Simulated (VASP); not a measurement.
Set up this calculation in VASP 6.6.1, as the native input.

```
Task                   : single point
Functional             : rev-vdW-DF2
Potentials or basis    : VASP PAW PBE potentials, release 64 (Cu, C)
Cutoff                 : 520 eV
k mesh                 : 12 × 12 × 1
Occupations            : fermi-dirac, width 0.05 eV
Spin                   : no spin polarisation
Further INCAR settings : ALGO = Normal; EDIFF = 1e-06; NBANDS = 40
```

The structure of Cu5C2 lies in POSCAR:

```
Cu5C2
1.0
    2.5560000000      0.0000000000      0.0000000000
   -1.2780000000      2.2135609321      0.0000000000
    0.0000000000      0.0000000000     24.9480000000
Cu C
5 2
Direct
    0.0000000000      0.0000000000      0.2605419272
    0.3333333333      0.6666666667      0.3441959275
    0.6666666667      0.3333333333      0.4278499278
    0.0000000000      0.0000000000      0.5115039282
    0.3333333333      0.6666666667      0.5951579285
    0.3333333333      0.6666666667      0.7394580728
    0.6666666667      0.3333333333      0.7394580728
```

The cell was built by a generator and needn't be a form met in nature.

These files were run (other wordings do the same):

INCAR

```
SYSTEM = Cu5C2
PREC = Accurate
ENCUT = 520
EDIFF = 1E-6
ISMEAR = -1
SIGMA = 0.05
LREAL = .False.
LASPH = .True.
NELM = 100
ALGO = Normal
ISIF = 2
LWAVE = .False.
LCHARG = .False.
GGA = MK
LUSE_VDW = .True.
AGGAC = 0.0
PARAM1 = 0.1234
PARAM2 = 0.711357
ZAB_VDW = -1.8867
NBANDS = 40
```

KPOINTS

```
regular mesh
0
Gamma
  12 12 1
  0 0 0
```

Potentials or basis: VASP PAW PBE potentials, release 64 (Cu, C).

Run with:

```console
$ cat potpaw_PBE.64/Cu/POTCAR potpaw_PBE.64/C/POTCAR > POTCAR
$ mpirun -np 1 vasp_std > vasp.out
```

It gave:

The largest force is 0.098 eV/Å. The band gap on the k mesh is none (metal or under the smearing width).

Caveat: the PAW data sets were made with another functional, which shifts forces and pressure a little.

It took 5.4 min on 1 thread of Intel(R) Xeon(R) Platinum 8559C (Emerald Rapids), with other jobs on the host, peak memory 0.67 GiB.
